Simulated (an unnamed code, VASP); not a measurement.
# SiGe2N4: VASP beside the unnamed code, part 2 of 3

Aim: how closely do two programs agree when they are given the same cell, functional and k mesh? Of the first pair: The two relaxations start from unlike cells of this crystal (the structure described is the unnamed code's start), so only their ends are compared.

VASP 6.6.1 and the unnamed code.

So far: The structure; the unnamed code: relaxation of cell and atoms, PBEsol, pair 1.

## Step 3: VASP: relaxation of cell and atoms, PBEsol, pair 1

Level of this step: PBEsol; plane waves and PAW (Ge_d, Si, N) (VASP).

Its own start cell and the same functional, mesh and smearing now go to VASP, with its own data sets.

Lines of VASP's logs that name or quote its potential files are left out.

INCAR reads:

```
SYSTEM = SiGe2N4
PREC = Accurate
ENCUT = 600
EDIFF = 1E-07
NELM = 120
ISMEAR = -1
SIGMA = 0.02
LREAL = .FALSE.
ALGO = Normal
GGA = PS
NBANDS = 66
LORBIT = 11
LWAVE = .FALSE.
LCHARG = .FALSE.
ISIF = 3
IBRION = 2
NSW = 80
EDIFFG = -0.005
LASPH = .TRUE.
GGA_COMPAT = .FALSE.
NELMIN = 4
EFERMI = MIDGAP
KPAR = 4
```

POSCAR reads:

```
SiGe2N4
1.0
    7.9095183522     -0.0044809074      0.0000000000
   -3.9586470331      6.8490850318      0.0000000000
    0.0000000000      0.0000000000      3.0227921090
Ge Si N
4 2 8
Direct
    0.7714182030      0.1735236822      0.2500000000
    0.5874219956      0.7601077241      0.7500000000
    0.8342037670      0.5970247199      0.2500000000
    0.4002459955      0.2317728852      0.2500000000
    0.2367188877      0.8267751965      0.7500000000
    0.1724556621      0.4111838876      0.7500000000
    0.0393780294      0.3432607844      0.2500000000
    0.7037219570      0.0266252072      0.7500000000
    0.6612326775      0.6871907225      0.2500000000
    0.9835719381      0.6831850225      0.7500000000
    0.3035158759      0.9619047630      0.2500000000
    0.3163945042      0.3005384846      0.7500000000
    0.6665026460      0.3333240056      0.2500000000
    0.3232178609      0.6635829145      0.7500000000
```

KPOINTS reads:

```
Automatic mesh
0
Gamma
4 4 9
0 0 0
```

Potentials, in the order of the species: Ge_d, Si and N (PBE family, release 64).

On the command line:

```sh
> mpirun -np 4 vasp_std
```

Numbers of over 12 decimals in the logs are rounded to 6 here.

Log:

```text
[banner, memory and clock lines left out]
running    4 mpi-ranks, on    1 nodes
 distrk:  each k-point on    1 cores,    4 groups
 distr:  one band on    1 cores,    1 groups

 POSCAR found type information on POSCAR GeSiN
 POSCAR found :  3 types and      14 ions
|                                                                             |
|               ----> ADVICE to this user running VASP <----                  |
|                                                                             |
|     You enforced a specific xc type in the INCAR file but a different       |
|     [... a line on the potential file left out ...]
|     I HOPE YOU KNOW WHAT YOU ARE DOING!                                     |
|                                                                             |

 LDA part: xc-table for (Slater+PW92), standard interpolation
 POSCAR, INCAR and KPOINTS ok, starting setup
 FFT: planning ... GRIDC
 FFT: planning ... GRID_SOFT
 FFT: planning ... GRID
 WAVECAR not read
 entering main loop
       N       E                     dE             d eps       ncg     rms          rms(c)
DAV:   1     0.159795818093E+04    0.15980E+04   -0.48289E+04  9250   0.400E+03
DAV:   2     0.280186695927E+03   -0.13178E+04   -0.12286E+04  6624   0.118E+03
DAV:   3    -0.834633963904E+02   -0.36365E+03   -0.34857E+03  7348   0.300E+02
DAV:   4    -0.120898416723E+03   -0.37435E+02   -0.36938E+02  8018   0.112E+02
DAV:   5    -0.122424283008E+03   -0.15259E+01   -0.15169E+01  8344   0.222E+01    0.246E+01
DAV:   6    -0.107276467351E+03    0.15148E+02   -0.47511E+01 10304   0.538E+01    0.972E+00
DAV:   7    -0.107304253144E+03   -0.27786E-01   -0.52695E+00  7960   0.964E+00    0.560E+00
DAV:   8    -0.107186881154E+03    0.11737E+00   -0.48997E-01  9680   0.701E+00    0.139E+00
DAV:   9    -0.107168395298E+03    0.18486E-01   -0.94244E-02 10448   0.283E+00    0.319E-01
DAV:  10    -0.107170136393E+03   -0.17411E-02   -0.11201E-02  8558   0.894E-01    0.195E-01
DAV:  11    -0.107170789236E+03   -0.65284E-03   -0.14323E-03  8080   0.419E-01    0.670E-02
DAV:  12    -0.107170929990E+03   -0.14075E-03   -0.26149E-04  8830   0.254E-01    0.184E-02
DAV:  13    -0.107170967404E+03   -0.37414E-04   -0.66487E-05  9072   0.133E-01    0.916E-03
DAV:  14    -0.107170981036E+03   -0.13632E-04   -0.27044E-05  7862   0.460E-02    0.575E-03
DAV:  15    -0.107170985828E+03   -0.47921E-05   -0.72512E-06  7928   0.347E-02    0.289E-03
DAV:  16    -0.107170986333E+03   -0.50485E-06   -0.11025E-06  7976   0.177E-02    0.176E-03
DAV:  17    -0.107170986424E+03   -0.90882E-07   -0.72954E-07  7688   0.514E-03
   1 F= -.10717099E+03 E0= -.10717099E+03  d E =-.107171E+03
 curvature:   0.00 expect dE= 0.000E+00 dE for cont linesearch  0.000E+00
 trial: gam= 0.00000 g(F)=  0.519E-05 g(S)=  0.112E-03 ort = 0.000E+00 (trialstep = 0.100E+01)
 search vector abs. value=  0.117E-03
 bond charge predicted
       N       E                     dE             d eps       ncg     rms          rms(c)
DAV:   1    -0.107171704627E+03   -0.71829E-03   -0.13300E-02  9728   0.156E+00    0.176E-01
DAV:   2    -0.107171175575E+03    0.52905E-03   -0.12486E-03  9488   0.427E-01    0.890E-02
DAV:   3    -0.107170989578E+03    0.18600E-03   -0.42016E-04  9936   0.274E-01    0.235E-02
DAV:   4    -0.107170980370E+03    0.92087E-05   -0.65469E-05  8512   0.516E-02    0.133E-02
DAV:   5    -0.107170977142E+03    0.32274E-05   -0.71115E-06  9344   0.285E-02    0.697E-03
DAV:   6    -0.107170977370E+03   -0.22815E-06   -0.91873E-07  7648   0.207E-02    0.329E-03
DAV:   7    -0.107170977694E+03   -0.32363E-06   -0.43612E-07  6384   0.743E-03    0.896E-04
DAV:   8    -0.107170977695E+03   -0.67485E-09   -0.67448E-08  3976   0.688E-03
   2 F= -.10717098E+03 E0= -.10717098E+03  d E =0.872944E-05
 trial-energy change:    0.000009  1 .order    0.000008   -0.000117    0.000132
 step:   0.4627(harm=  0.4695)  dis= 0.00009  next Energy=  -107.171013 (dE=-0.269E-04)
 bond charge predicted
       N       E                     dE             d eps       ncg     rms          rms(c)
DAV:   1    -0.107171227782E+03   -0.25009E-03   -0.38461E-03  9712   0.841E-01    0.944E-02
DAV:   2    -0.107171074935E+03    0.15285E-03   -0.36073E-04  9440   0.229E-01    0.478E-02
DAV:   3    -0.107171020590E+03    0.54345E-04   -0.12151E-04  9912   0.147E-01    0.126E-02
DAV:   4    -0.107171017292E+03    0.32980E-05   -0.18822E-05  8344   0.276E-02    0.716E-03
DAV:   5    -0.107171015490E+03    0.18024E-05   -0.20411E-06  9336   0.150E-02    0.374E-03
DAV:   6    -0.107171015174E+03    0.31543E-06   -0.24637E-07  5538   0.110E-02    0.175E-03
DAV:   7    -0.107171015016E+03    0.15822E-06   -0.14565E-07  4272   0.412E-03    0.414E-04
DAV:   8    -0.107171015024E+03   -0.80472E-08   -0.28658E-08  3594   0.393E-03
   3 F= -.10717102E+03 E0= -.10717102E+03  d E =-.286000E-04
 curvature:  -0.23 expect dE=-0.547E-06 dE for cont linesearch -0.878E-08
 trial: gam= 0.03785 g(F)=  0.199E-05 g(S)=  0.338E-06 ort =-0.209E-05 (trialstep = 0.893E+00)
 search vector abs. value=  0.234E-05
 reached required accuracy - stopping structural energy minimisation
```

Parts of OUTCAR (step 3):

```text
ion  position               nearest neighbor table
   1  0.771  0.174  0.250-   8 1.82   8 1.82  13 1.83   7 1.86
   2  0.587  0.760  0.750-   9 1.82   9 1.82   8 1.83  14 1.83
   3  0.834  0.597  0.250-  10 1.83  10 1.83  13 1.83   9 1.83
   4  0.400  0.232  0.250-  12 1.84  12 1.84  13 1.84  11 1.87
   5  0.237  0.827  0.750-  14 1.74  10 1.74  11 1.77  11 1.77   6 3.06
   6  0.172  0.411  0.750-  14 1.74  12 1.75   7 1.76   7 1.76   5 3.06
   7  0.039  0.343  0.250-   6 1.76   6 1.76   1 1.86
   8  0.704  0.027  0.750-   1 1.82   1 1.82   2 1.83
   9  0.661  0.687  0.250-   2 1.82   2 1.82   3 1.83
  10  0.984  0.683  0.750-   5 1.74   3 1.83   3 1.83
  11  0.304  0.962  0.250-   5 1.77   5 1.77   4 1.87
  12  0.316  0.301  0.750-   6 1.75   4 1.84   4 1.84
  13  0.667  0.333  0.250-   1 1.83   3 1.83   4 1.84
  14  0.323  0.664  0.750-   5 1.74   6 1.74   2 1.83

  LATTYP: Found a simple monoclinic cell.
 ALAT       =     7.9030367454
 B/A-ratio  =     0.3824848860
 C/A-ratio  =     1.0008203019
 COS(beta)  =    -0.4994273975

 Subroutine GETGRP returns: Found  2 space group operations
 (whereof  1 operations were pure point group operations)

The static configuration has the point symmetry C_1 .
 The point group associated with its full space group is C_1h.

 Found     50 irreducible k-points:

   k-points           NKPTS =     50   k-points in BZ     NKDIM =     50   number of bands    NBANDS=     66

   dimension x,y,z NGX =    64 NGY =   64 NGZ =   24
   dimension x,y,z NGXF=   128 NGYF=  128 NGZF=   48

   ENCUT  =  600.0 eV  44.10 Ry    6.64 a.u.  15.80 15.80  6.04*2*pi/ulx,y,z

   NELECT =     104.0000    total number of electrons

 k-points in reciprocal lattice and weights: Automatic mesh
   0.00000000  0.00000000  0.00000000       0.007
   0.25000000  0.00000000  0.00000000       0.014
   0.50000000  0.00000000  0.00000000       0.007
   0.00000000  0.25000000  0.00000000       0.014
   0.25000000  0.25000000  0.00000000       0.014
   0.50000000  0.25000000  0.00000000       0.014
  -0.25000000  0.25000000  0.00000000       0.014
   0.00000000  0.50000000  0.00000000       0.007
   0.25000000  0.50000000  0.00000000       0.014
[...]
0.25000000  0.50000000  0.44444444       0.028
   0.50000000  0.50000000  0.44444444       0.014

 average (electrostatic) potential at core
       1 -73.1285       2 -73.1303       3 -73.1603       4 -73.2531       5 -83.2945
       6 -83.3035       7 -62.1925       8 -62.3601       9 -62.3542      10 -62.3198
      11 -62.2294      12 -62.3549      13 -62.1240      14 -61.8875

 E-fermi :   6.9418

 k-point     1 :       0.0000    0.0000    0.0000
  band No.  band energies     occupation
    ...
     48       4.5487      2.00000
     49       4.6129      2.00000
     50       5.0752      2.00000
     51       5.1180      2.00000
     52       5.5108      2.00000
     53       8.3727      0.00000
     54       9.2655      0.00000
     55       9.4937      0.00000
     56       9.5292      0.00000
     57       9.7571      0.00000
    ...

 k-point     2 :       0.2500    0.0000    0.0000
  band No.  band energies     occupation
    ...
     48       4.1511      2.00000
     49       4.4710      2.00000
     50       5.0433      2.00000
     51       5.1587      2.00000
     52       5.5044      2.00000
     53       8.7802      0.00000
     54       9.3334      0.00000
     55       9.6002      0.00000
     56       9.6812      0.00000
     57       9.8412      0.00000
    ...

 k-point     3 :       0.5000    0.0000    0.0000
  band No.  band energies     occupation
    ...
     48       4.1210      2.00000
     49       4.2449      2.00000
     50       4.9953      2.00000
     51       5.2037      2.00000
     52       5.4952      2.00000
     53       9.0394      0.00000
     54       9.5647      0.00000
     55       9.7314      0.00000
     56       9.8290      0.00000
     57      10.0385      0.00000
    ...

  Total       -0.0030093      0.0034722      0.0086933     -0.0008495      0.0000000      0.0000000
  in kB       -0.0294679      0.0340004      0.0851265     -0.0083188      0.0000000      0.0000000
  external PRESSURE =       0.0298863 kB  Pullay stress =       0.0000000 kB

  energy-cutoff  :      600.00
  volume of cell :      163.62
      direct lattice vectors                 reciprocal lattice vectors
     7.908150320 -0.004479303  0.000000000     0.126493230  0.073109826  0.000000000
    -3.957961561  6.847989858  0.000000000     0.000082740  0.146076075  0.000000000
     0.000000000  0.000000000  3.022296677     0.000000000  0.000000000  0.330874202

 POSITION                                       TOTAL-FORCE (eV/Angst)
 -----------------------------------------------------------------------------------
      5.41365      1.18485      0.75557        -0.000140     -0.001870      0.000000
      1.63694      5.20254      2.26672         0.000155     -0.000758      0.000000
      4.23399      4.08469      0.75557         0.000054     -0.000724      0.000000
      2.24784      1.58539      0.75557         0.000870      0.000858      0.000000
     -1.40036      5.66073      2.26672         0.000103      0.002411      0.000000
     -0.26366      2.81508      2.26672        -0.002027     -0.001399      0.000000
     -1.04728      2.35043      0.75557        -0.001728      0.000012      0.000000
      5.45979      0.17915      2.26672         0.000944     -0.002379      0.000000
      2.50925      4.70294      0.75557         0.001026     -0.000399      0.000000
      5.07421      4.67400      2.26672         0.000477     -0.000655      0.000000
     -1.40697      6.58582      0.75557        -0.000665      0.002237      0.000000
      1.31267      2.05668      2.26672         0.001165      0.002082      0.000000
      3.95161      2.27956      0.75557        -0.000011     -0.000214      0.000000
     -0.07035      4.54269      2.26672        -0.000222      0.000797      0.000000
 -----------------------------------------------------------------------------------
    total drift:                               -0.000534     -0.000322      0.000000

  FREE ENERGIE OF THE ION-ELECTRON SYSTEM (eV)
  ---------------------------------------------------
  free  energy   TOTEN  =      -107.1710150241 eV

  energy  without entropy=     -107.1710150241  energy(sigma->0) =     -107.17101502

 reached required accuracy - stopping structural energy minimisation

 total charge
# of ion       s       p       d       tot
------------------------------------------
    1        1.006   1.389  10.384  12.779
    2        1.007   1.399  10.393  12.798
    3        1.005   1.385  10.382  12.773
    4        1.001   1.343  10.354  12.698
    5        0.669   0.945   0.000   1.614
    6        0.670   0.945   0.000   1.614
    7        1.207   2.634   0.000   3.841
    8        1.209   2.604   0.000   3.812
    9        1.209   2.606   0.000   3.815
   10        1.211   2.627   0.000   3.838
   11        1.205   2.619   0.000   3.825
   12        1.209   2.611   0.000   3.821
   13        1.212   2.587   0.000   3.799
   14        1.214   2.666   0.000   3.879
--------------------------------------------------
tot         15.035  28.358  41.513  84.906

[... 3 further parts left out ...]
```

The run keeps the 2 symmetry operations of its start, so it cannot find a distortion of lower symmetry.

## Step 4: Comparison

Known differences besides the potentials themselves: the unnamed code makes its cores anew for this functional, VASP keeps those of its PBE data sets; the unnamed code adds a Pulay correction to the stress that steers its cell, VASP none. Total energies have different zeros and are not compared.

The two programs side by side:

| quantity | unnamed code | VASP | difference |
| --- | --- | --- | --- |
| volume (Å³) | 163.91 | 163.62 | +0.18 % |
| edge a after relaxation, in the typed setting (Å) | 7.912 | 7.908 | +0.05 % |
| edge b after relaxation, in the typed setting (Å) | 7.914 | 7.910 | +0.05 % |
| edge c after relaxation, in the typed setting (Å) | 3.024 | 3.022 | +0.06 % |

(Part 2 of 3 ends here.)

[Lines on the potential files, build, host, timing and source positions are cut from VASP's logs without a mark.]

[Logs are printed without paths, hosts, clocks, repeated set-up lines and the standing remarks that a program may print on its own settings, such as how far it seeks lower states.]

[Hosts, paths, dates, database ids (printed as entryN), source tags and the programs' standing remarks are cut or masked in the printed files.]

[VASP runs that did not converge can be left out without a line of their own.]
